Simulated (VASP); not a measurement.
# A VASP study of CsNaBr2 (PBE + TS): structure first, properties next, part 3 of 6

What structure does CsNaBr2 take at this level, and what are its properties? The cell is invented: it takes the structure of a Materials Project entry for NaCl (space group 225 there), with some of its atoms replaced by other elements, volume scaled by an estimate. It may not be a known or stable phase.

VASP 6.6.1, plane waves and PAW; the level of theory is named at each step.

Still holding for the runs below: Plain TS starts from free neutral atoms, whose polarisability is far too large for alkali and alkaline-earth ions, so it can overbind such cells badly.

So far, gap on the k-mesh (eV): step 2 (rough relaxation of the start cell) 3.93; step 3 (relaxing cell and atoms (PBE + TS)) 3.90. The relaxed cell has a = 3.952, c = 23.694 Å (conventional setting).

**4. Density, ELF and potential (PBE + TS)**

Level of this step: PBE with TS; plane waves and PAW (Cs_sv, Br, Na_pv); invented cell (VASP).

A single point on the relaxed cell gives a clean self-consistent state, with density, ELF and potential written out.

Input file INCAR:

```
SYSTEM = CsNaBr2
PREC = Accurate
ENCUT = 400
EDIFF = 1E-06
NELM = 100
ISMEAR = -1
SIGMA = 0.05
LREAL = .FALSE.
ALGO = Normal
GGA = PE
IVDW = 20
NBANDS = 21
LORBIT = 11
LWAVE = .FALSE.
LCHARG = .TRUE.
ISIF = 2
LELF = .TRUE.
LVHAR = .TRUE.
```

Input file POSCAR:

```
CsNaBr2
1.0
    1.9760276236      1.1408600559      7.8978371254
   -1.9760276236      1.1408600559      7.8978371254
    0.0000000000     -2.2817201118      7.8978371254
Cs Br Na
1 2 1
Direct
    0.0000000000      0.0000000000      0.0000000000
    0.7679599388      0.7679599388      0.7679599388
    0.2320400612      0.2320400612      0.2320400612
    0.5000000000      0.5000000000      0.5000000000
```

Input file KPOINTS:

```
Automatic mesh
0
Gamma
8 8 8
0 0 0
```

PAW data sets: Cs_sv, Br and Na_pv (PBE family, release 64).

Launch:

```
> mpirun -np 2 vasp_std
```

Numbers of over 12 decimals in the logs are rounded to 6 here.

The program printed:

```text
[banner, memory and clock lines left out]
running    2 mpi-ranks, on    1 nodes
 distrk:  each k-point on    2 cores,    1 groups
 distr:  one band on    1 cores,    2 groups

 POSCAR found type information on POSCAR CsBrNa
 POSCAR found :  3 types and       4 ions
 LDA part: xc-table for (Slater+PW92), standard interpolation
|                                                                             |
|           W    W    AA    RRRRR   N    N  II  N    N   GGGG   !!!           |
|           W    W   A  A   R    R  NN   N  II  NN   N  G    G  !!!           |
|           W    W  A    A  R    R  N N  N  II  N N  N  G       !!!           |
|           W WW W  AAAAAA  RRRRR   N  N N  II  N  N N  G  GGG   !            |
|           WW  WW  A    A  R   R   N   NN  II  N   NN  G    G                |
|           W    W  A    A  R    R  N    N  II  N    N   GGGG   !!!           |
|                                                                             |
|     The number of bands has been changed from the values supplied in        |
|     The orbitals not found in the WAVECAR file will be initialized with     |
|     random numbers, which is usually adequate. For correlated               |
|     calculations, however, you should redo the groundstate calculation.     |
|     I found NBANDS = 21. Now, NBANDS = 22.                                  |
|                                                                             |

 POSCAR, INCAR and KPOINTS ok, starting setup
 FFT: planning ... GRIDC
 FFT: planning ... GRID_SOFT
 FFT: planning ... GRID
 WAVECAR not read
 entering main loop
       N       E                     dE             d eps       ncg     rms          rms(c)
DAV:   1     0.220218123043E+03    0.22022E+03   -0.12155E+04  2860   0.107E+03
DAV:   2     0.716034737688E+01   -0.21306E+03   -0.20048E+03  3552   0.261E+02
DAV:   3    -0.110395954608E+02   -0.18200E+02   -0.18106E+02  3502   0.824E+01
DAV:   4    -0.113828217465E+02   -0.34323E+00   -0.34273E+00  3590   0.128E+01
DAV:   5    -0.113887427460E+02   -0.59210E-02   -0.59205E-02  3476   0.163E+00    0.301E+00
DAV:   6    -0.110539385114E+02    0.33480E+00   -0.48026E-01  3536   0.343E+00    0.180E+00
DAV:   7    -0.110014605261E+02    0.52478E-01   -0.33367E-01  3710   0.270E+00    0.931E-01
DAV:   8    -0.110077353296E+02   -0.62748E-02   -0.30085E-02  3396   0.102E+00    0.152E-01
DAV:   9    -0.110076226841E+02    0.11265E-03   -0.15013E-03  3800   0.231E-01    0.907E-02
DAV:  10    -0.110079561036E+02   -0.33342E-03   -0.57265E-04  3148   0.148E-01    0.219E-02
DAV:  11    -0.110079688602E+02   -0.12757E-04   -0.42633E-05  3568   0.443E-02    0.880E-03
DAV:  12    -0.110079710897E+02   -0.22295E-05   -0.48664E-06  3238   0.153E-02    0.226E-03
DAV:  13    -0.110079712890E+02   -0.19931E-06   -0.70289E-07  3078   0.458E-03
 augmentation electrons   30.119690
 total        electrons   30.119690
 augmentation electrons   270.874853492701
 total        electrons   270.874853492701
 augmentation electrons -0.262767
 soft         electrons   30.382457
 total        electrons   30.119689
 translations:           2           2           2
   1 F= -.16242826E+02 E0= -.16242826E+02  d E =-.435214E-10
```

The job ended after 1.7 min (2 MPI ranks of Intel Xeon 6975P-C (Granite Rapids), shared host; peak memory 0.63 GiB; 3.4 min of CPU time).

OUTCAR, selected parts (step 4):

```text
  LATTYP: Found a trigonal (rhomboedric) cell.
 ALAT       =     8.2208319589
 COS(alpha) =     0.8844461349

The static configuration has the point symmetry D_3d.

 Found     65 irreducible k-points:

   k-points           NKPTS =     65   k-points in BZ     NKDIM =     65   number of bands    NBANDS=     22

   ENCUT  =  400.0 eV  29.40 Ry    5.42 a.u.  13.41 13.41 13.41*2*pi/ulx,y,z

   NELECT =      30.0000    total number of electrons

 E-fermi :   2.1425

 k-point     1 :       0.0000    0.0000    0.0000
  band No.  band energies     occupation
    ...
     11       0.6911      2.00000
     12       0.6911      2.00000
     13       0.9555      2.00000
     14       1.0818      2.00000
     15       1.0818      2.00000
     16       5.1688      0.00000
     17       6.7574      0.00000
     18       7.7998      0.00000
     19       7.7998      0.00000
     20       7.8620      0.00000
    ...

 k-point     2 :       0.1250   -0.0000    0.0000
  band No.  band energies     occupation
    ...
     11       0.4327      2.00000
     12       0.6204      2.00000
     13       0.6333      2.00000
     14       0.8401      2.00000
     15       1.0251      2.00000
     16       5.6220      0.00000
     17       7.1886      0.00000
     18       7.3791      0.00000
     19       8.1820      0.00000
     20       8.4614      0.00000
    ...

  Hirshfeld charges:
            ion         q(e)
   ------------------------------
      1     Cs       0.22802432
      2     Br      -0.18524445
      3     Br      -0.18524445
      4     Na       0.14246459

  Edisp (eV):   -5.23485

  Total      -0.01826    -0.01826    -0.01389     0.00000    -0.00000     0.00000
  in kB      -0.27385    -0.27385    -0.20826     0.00000    -0.00000     0.00000
  external pressure =       -0.25 kB  Pullay stress =        0.00 kB

 POSITION                                       TOTAL-FORCE (eV/Angst)
 -----------------------------------------------------------------------------------
      0.00000      0.00000      0.00000        -0.000000      0.000000     -0.000000
      0.00000      0.00000     18.19567        -0.000000      0.000000     -0.000898
      0.00000      0.00000      5.49784        -0.000000     -0.000000      0.000898
      0.00000      0.00000     11.84676         0.000000      0.000000     -0.000000
 -----------------------------------------------------------------------------------
    total drift:                                0.000000     -0.000000      0.000000

  FREE ENERGIE OF THE ION-ELECTRON SYSTEM (eV)
  ---------------------------------------------------
  free  energy   TOTEN  =       -16.2428262307 eV

  energy  without entropy=      -16.2428262307  energy(sigma->0) =      -16.24282623

 total charge
# of ion       s       p       d       tot
------------------------------------------
    1        1.851   4.713   0.069   6.633
    2        1.605   3.355   0.006   4.966
    3        1.605   3.355   0.006   4.966
    4        0.064   6.001   0.000   6.065
--------------------------------------------------
tot          5.125  17.424   0.081  22.630

[... 5 parts as in an earlier step ...]

[... 6 further parts left out ...]
```

Numbers from this step:

| Item | Value |
| --- | --- |
| SCF cycles | 13 |
| bands | 22 |
| Fermi energy | 2.143 eV |
| pressure | -0.02520 GPa |

Valence electrons inside each PAW sphere by angular momentum. Sphere charges, by row:

```tsv
atom	s (e)	p (e)	d (e)	tot (e)
Cs1	1.851	4.713	0.069	6.633
Br2	1.605	3.355	0.006	4.966
Br3	1.605	3.355	0.006	4.966
Na4	0.064	6.001	0	6.065
```

Electrostatic potential energy in the ac plane of the cell as run, not the conventional one, at fractional y = 0.000, with atoms of Cs within 0.2 Å of it. With pseudopotentials it is smooth inside the atoms' cores, unlike the true potential.

Values in eV, 12 rows by 16 columns, each cell a mean:
```
-27 -27 -19  -4   3   4   3   3   4   4   4   5   4   2  -5 -20
-14 -24 -26 -17  -4   2   2   0   0   2   4   5   5   5   3  -2
  1  -6 -15 -18 -12  -2   2   1  -6  -9  -1   3   4   5   5   4
  4   3   0  -5  -7  -4   0   2   0 -14 -21  -5   2   4   5   5
  4   3   2   2   1  -1   0   1   3   1 -11 -21  -7   2   4   4
  4   2  -1  -1   1   2   2   1   2   2   2  -3  -8  -2   2   4
  4   4   1  -7 -12  -2   2   2   1   1   1   2   1   0   1   4
  4   4   4   0 -13 -23  -7   2   2   0  -2  -2   0   2   3   4
  4   5   5   4   1  -9 -19  -8   1   2  -2  -8 -10  -6   0   3
  2   4   5   5   4   3  -2  -6  -2   2   1  -6 -17 -21 -15  -5
-11   0   4   5   5   4   4   2   1   2   3   1  -8 -22 -27 -24
-27 -17  -2   3   4   4   4   4   4   4   4   4   2  -8 -23 -28
```
Columns run along a (8.2 Å; values clipped at the 3rd and 97th percentile), rows up along c (8.2 Å). Atoms in or near the plane, at fractional coordinates: Cs at (0.00, 0.00).

Valence density in the ac plane of the cell as run, not the conventional one, at fractional y = 0.000, with atoms of Cs within 0.2 Å of it. It is the smooth field of the valence electrons, not physical close to the nuclei.

Values in e/Å³, 12 rows by 16 columns, each cell a mean:
```
 0.0  0.3  0.9  0.3  0.1  0.1  0.2  0.2  0.1  0.1  0.1  0.1  0.0  0.1  0.4  0.9
 0.8  0.9  1.1  0.9  0.3  0.1  0.2  0.4  0.4  0.2  0.1  0.0  0.0  0.0  0.0  0.2
 0.1  0.4  0.8  1.0  0.6  0.2  0.1  0.3  0.7  0.7  0.4  0.1  0.0  0.0  0.0  0.0
 0.1  0.1  0.2  0.3  0.4  0.3  0.1  0.1  0.4  0.8  0.9  0.6  0.2  0.1  0.0  0.1
 0.1  0.2  0.2  0.1  0.1  0.1  0.1  0.1  0.1  0.3  0.7  0.9  0.6  0.2  0.1  0.1
 0.1  0.2  0.4  0.4  0.2  0.1  0.1  0.0  0.0  0.1  0.2  0.5  0.7  0.5  0.2  0.1
 0.1  0.1  0.3  0.7  0.8  0.5  0.2  0.1  0.0  0.1  0.1  0.1  0.3  0.4  0.3  0.1
 0.1  0.0  0.1  0.3  0.8  1.0  0.6  0.2  0.1  0.1  0.2  0.2  0.1  0.1  0.2  0.1
 0.1  0.0  0.0  0.1  0.3  0.7  0.9  0.7  0.3  0.1  0.2  0.5  0.6  0.4  0.2  0.1
 0.1  0.0  0.0  0.0  0.0  0.2  0.4  0.6  0.5  0.2  0.1  0.4  0.9  1.1  0.8  0.3
 0.6  0.2  0.0  0.0  0.0  0.0  0.1  0.2  0.3  0.3  0.1  0.1  0.5  1.1  0.7  0.8
 0.2  0.8  0.2  0.1  0.1  0.1  0.1  0.1  0.1  0.1  0.1  0.1  0.1  0.5  0.9 -0.3
```
Columns run along a (8.2 Å), rows up along c (8.2 Å). Atoms in or near the plane, at fractional coordinates: Cs at (0.00, 0.00).

ELF in the ac plane of the cell as run, not the conventional one, at fractional y = 0.000, with atoms of Cs within 0.2 Å of it. It is the smooth field of the valence electrons, not physical close to the nuclei.

Ten even steps from '0' (0.02) to '9' (0.90), each cell a mean:
```
44896114665200232101798
86799502688741001000279
99889931478985200000016
59999972168998730000001
04899995127999974000000
10269998314899998400011
32114788611589999840013
56521256630169999973003
57874112320027999997301
37898631000002689999620
04899985100000158999851
01589998620000013799974
20269999973001110258886
41037999997201453113676
42003799999611478631135
21000489999851279985201
00000047999983148999730
10000003799997216999985
61000000268998512899999
97200000014788730499879
89720012100367751059954
38971014431014553016984
```
Columns run along a (8.2 Å), rows up along c (8.2 Å). Atoms in or near the plane, at fractional coordinates: Cs at (0.00, 0.00).

In this run the pressure is -0.03 GPa, small enough to go on.

**5. Bands along the symmetry lines (PBE + TS)**

Levels along the symmetry lines show where the bands peak and cross; KPOINTS_OPT computes them in the converged potential.

Input file INCAR:

```
SYSTEM = CsNaBr2
PREC = Accurate
ENCUT = 400
EDIFF = 1E-06
NELM = 100
ISMEAR = -1
SIGMA = 0.05
LREAL = .FALSE.
ALGO = Normal
GGA = PE
IVDW = 20
NBANDS = 29
LORBIT = 11
LWAVE = .FALSE.
LCHARG = .FALSE.
KPAR = 2
```

POSCAR is that of step 4.

KPOINTS is that of step 4.

Input file KPOINTS_OPT:

```
Line mode
16
Line-mode
Reciprocal
  0.00000000   0.00000000   0.00000000 GAMMA
  0.50000000   0.00000000   0.00000000 L

  0.50000000   0.00000000   0.00000000 L
  0.50000000   0.18057763  -0.18057763 B1

  0.81942237   0.50000000   0.18057763 B
  0.50000000   0.50000000   0.50000000 Z

  0.50000000   0.50000000   0.50000000 Z
  0.00000000   0.00000000   0.00000000 GAMMA

  0.00000000   0.00000000   0.00000000 GAMMA
  0.34028881   0.00000000  -0.34028881 X

  0.65971119   0.34028881   0.00000000 Q
  0.50000000   0.50000000   0.00000000 F

  0.50000000   0.50000000   0.00000000 F
  0.65971119   0.65971119   0.18057763 P1

  0.65971119   0.65971119   0.18057763 P1
  0.50000000   0.50000000   0.50000000 Z

  0.50000000   0.00000000   0.00000000 L
  0.81942237   0.34028881   0.34028881 P
```

Launch:

```
> mpirun -np 2 vasp_std
```

The program printed:

```text
[... set-up lines as in an earlier step ...]
 entering main loop
       N       E                     dE             d eps       ncg     rms          rms(c)
DAV:   1     0.212045804469E+03    0.21205E+03   -0.11389E+04  3770   0.811E+02
DAV:   2     0.886586575550E+01   -0.20318E+03   -0.18573E+03  4325   0.212E+02
DAV:   3    -0.110388745184E+02   -0.19905E+02   -0.19725E+02  4818   0.726E+01
DAV:   4    -0.113844928011E+02   -0.34562E+00   -0.34516E+00  4444   0.104E+01
DAV:   5    -0.113887863113E+02   -0.42935E-02   -0.42930E-02  4662   0.120E+00    0.301E+00
DAV:   6    -0.110537967993E+02    0.33499E+00   -0.31968E-01  4637   0.259E+00    0.176E+00
DAV:   7    -0.110015151125E+02    0.52282E-01   -0.26156E-01  4807   0.206E+00    0.928E-01
DAV:   8    -0.110083767946E+02   -0.68617E-02   -0.28570E-02  4269   0.811E-01    0.197E-01
DAV:   9    -0.110077055068E+02    0.67129E-03   -0.14963E-03  4846   0.228E-01    0.947E-02
DAV:  10    -0.110079786167E+02   -0.27311E-03   -0.73271E-04  4265   0.125E-01    0.546E-02
DAV:  11    -0.110079693273E+02    0.92894E-05   -0.75327E-05  4567   0.483E-02    0.902E-03
DAV:  12    -0.110079710036E+02   -0.16763E-05   -0.70075E-06  4335   0.147E-02    0.316E-03
DAV:  13    -0.110079712751E+02   -0.27152E-06   -0.69034E-07  3940   0.461E-03
 augmentation electrons   30.119690
 total        electrons   30.119690
 augmentation electrons   270.874853492701
 total        electrons   270.874853492701
 augmentation electrons -0.262762
 soft         electrons   30.382451
 total        electrons   30.119689
 translations:           2           2           2
   1 F= -.16242830E+02 E0= -.16242830E+02  d E =-.396109E-10
 Start KPOINTS_OPT (optional k-point list driver)
k-point batch [1-65\144]
       N       E                     dE             ncg
DAV:   1    -0.959464799625E+03   -0.31677E+05     3770
DAV:   2    -0.141727745803E+05   -0.13213E+05     4189
DAV:   3    -0.155436818800E+05   -0.13709E+04     4804
DAV:   4    -0.155694494245E+05   -0.25768E+02     4509
DAV:   5    -0.155697564127E+05   -0.30699E+00     4551
DAV:   6    -0.155697630229E+05   -0.66102E-02     4624
DAV:   7    -0.155697632199E+05   -0.19697E-03     4639
DAV:   8    -0.155697632263E+05   -0.63399E-05     4014
DAV:   9    -0.155697632268E+05   -0.50328E-06     2717
[...]
k-point batch [131-144\144]
       N       E                     dE             ncg
DAV:   1     0.359527834988E+05   -0.12152E+05      812
DAV:   2     0.332410867817E+05   -0.27117E+04      921
DAV:   3     0.329749479931E+05   -0.26614E+03     1032
DAV:   4     0.329703718013E+05   -0.45762E+01      971
DAV:   5     0.329703169118E+05   -0.54890E-01     1041
DAV:   6     0.329703157777E+05   -0.11341E-02      992
DAV:   7     0.329703157460E+05   -0.31697E-04     1089
DAV:   8     0.329703157451E+05   -0.91640E-06      803
```

Wall time 5.3 min (2 MPI ranks); peak memory 1 GiB.

From OUTCAR (step 5):

```text
   k-points           NKPTS =     65   k-points in BZ     NKDIM =     65   number of bands    NBANDS=     29

   NELECT =      30.0000    total number of electrons

 E-fermi :   2.1474

 k-point     1 :       0.0000    0.0000    0.0000
  band No.  band energies     occupation
    ...
     11       0.6910      2.00000
     12       0.6910      2.00000
     13       0.9555      2.00000
     14       1.0817      2.00000
     15       1.0817      2.00000
     16       5.1687      0.00000
     17       6.7573      0.00000
     18       7.7999      0.00000
     19       7.7999      0.00000
     20       7.8619      0.00000
    ...

  Hirshfeld charges:
            ion         q(e)
   ------------------------------
      1     Cs       0.22803500
      2     Br      -0.18524722
      3     Br      -0.18524722
      4     Na       0.14245945

  Edisp (eV):   -5.23486

  Total      -0.01636    -0.01636    -0.01225     0.00000     0.00000     0.00000
  in kB      -0.24531    -0.24531    -0.18374     0.00000     0.00000     0.00000
  external pressure =       -0.22 kB  Pullay stress =        0.00 kB

 POSITION                                       TOTAL-FORCE (eV/Angst)
 -----------------------------------------------------------------------------------
      0.00000      0.00000      0.00000         0.000000      0.000000      0.000000
      0.00000      0.00000     18.19567         0.000000      0.000000     -0.000876
      0.00000      0.00000      5.49784         0.000000     -0.000000      0.000876
      0.00000      0.00000     11.84676         0.000000      0.000000      0.000000
 -----------------------------------------------------------------------------------
    total drift:                                0.000000     -0.000000      0.000000

  FREE ENERGIE OF THE ION-ELECTRON SYSTEM (eV)
  ---------------------------------------------------
  free  energy   TOTEN  =       -16.2428299447 eV

  energy  without entropy=      -16.2428299447  energy(sigma->0) =      -16.24282994

[... 10 parts as in an earlier step ...]

[... 7 further parts left out ...]
```

Spin-orbit coupling is off here; with elements this heavy it splits and shifts levels by tenths of an eV or more.

This step gave:

- bands: 29
- Fermi energy: 2.147 eV
- pressure: -0.02248 GPa
- least gap on mesh and path: 3.904 eV
- least direct gap on mesh and path: 4.087 eV

Electronic bands along the path, in eV, zero at the valence-band top; v1 is the highest filled band, c1 the lowest empty one:

```tsv
point	v4	v3	v2	v1	c1	c2	c3	c4
Γ	-0.39	-0.13	0.00	0.00	4.09	5.68	6.72	6.72
0.47 of the way	-1.01	-0.61	-0.48	-0.16	4.85	6.14	6.98	7.91
L	-1.41	-0.89	-0.43	-0.32	4.16	6.30	7.14	8.11
0.47 of the way	-1.18	-1.06	-0.78	-0.53	4.96	6.82	7.13	8.07
B1	-1.55	-1.48	-0.69	-0.59	6.09	6.65	7.31	7.77
jump to B	-1.55	-1.48	-0.69	-0.59	6.09	6.65	7.31	7.77
0.47 of the way	-1.03	-0.72	-0.37	-0.27	5.36	5.65	6.86	7.87
Z	-0.26	-0.26	-0.15	-0.15	4.44	6.22	6.61	6.85
0.47 of the way	-0.34	-0.34	-0.06	-0.06	4.31	5.83	6.79	6.79
Γ	-0.39	-0.13	0.00	0.00	4.09	5.68	6.72	6.72
0.47 of the way	-1.09	-0.73	-0.66	-0.37	5.54	5.66	7.35	7.93
X	-1.64	-1.32	-0.81	-0.55	6.16	6.61	7.33	7.73
jump to Q	-1.64	-1.32	-0.81	-0.55	6.16	6.61	7.33	7.73
0.47 of the way	-1.46	-1.24	-0.80	-0.40	4.75	7.48	7.49	7.69
F	-1.25	-0.71	-0.64	-0.59	3.90	6.89	7.32	7.76
0.47 of the way	-1.19	-0.71	-0.69	-0.54	3.92	6.91	7.19	7.83
P1	-1.11	-0.75	-0.66	-0.47	3.96	6.82	7.10	7.87
0.47 of the way	-0.57	-0.53	-0.48	-0.31	4.65	6.51	6.72	7.48
Z	-0.26	-0.26	-0.15	-0.15	4.44	6.22	6.61	6.85
jump to L	-1.41	-0.89	-0.43	-0.32	4.16	6.30	7.14	8.11
0.47 of the way	-1.26	-0.86	-0.51	-0.35	4.09	6.42	7.26	7.77
P	-1.11	-0.75	-0.66	-0.47	3.96	6.82	7.10	7.87
```

Of the projections kept (Cs, Br, Na), the largest for each band there; the rest of the weight can lie on other orbitals:

```tsv
point	v4	v3	v2	v1	c1	c2	c3	c4
Γ	Br 0.99	Br 0.88	Br 0.98	Br 0.98	Cs 0.71	Br 0.48	Cs 0.89	Cs 0.89
L	Br 0.94	Br 0.97	Br 0.92	Br 0.97	Cs 0.81	Cs 0.54	Br 0.81	Cs 0.54
B1	Br 0.87	Br 0.95	Br 0.92	Br 0.90	Cs 0.80	Cs 0.80	Cs 0.56	Cs 0.57
B	Br 0.87	Br 0.95	Br 0.92	Br 0.90	Cs 0.80	Cs 0.80	Cs 0.56	Cs 0.57
Z	Br 0.99	Br 0.99	Br 0.98	Br 0.98	Cs 0.70	Br 0.68	Br 0.54	Cs 0.89
Γ	Br 0.99	Br 0.88	Br 0.98	Br 0.98	Cs 0.71	Br 0.48	Cs 0.89	Cs 0.89
```

The path finds the gap of the mesh within 0.02 eV, so the mesh comes close to both band edges.

(Part 3 of 6 ends here.)

[Lines on the potential files, build, host, timing and source positions are cut from VASP's logs without a mark.]

[Logs are printed without paths, hosts, clocks, repeated set-up lines and the standing remarks that a program may print on its own settings, such as how far it seeks lower states.]

[Hosts, paths, dates, database ids (printed as entryN), source tags and the programs' standing remarks are cut or masked in the printed files.]

[A measured line is paired with the nearest computed mode of its activity, which favours agreement.]

[In band tables of VASP the shares of atoms and orbitals are scaled to a sum of 1 inside the atoms' spheres.]
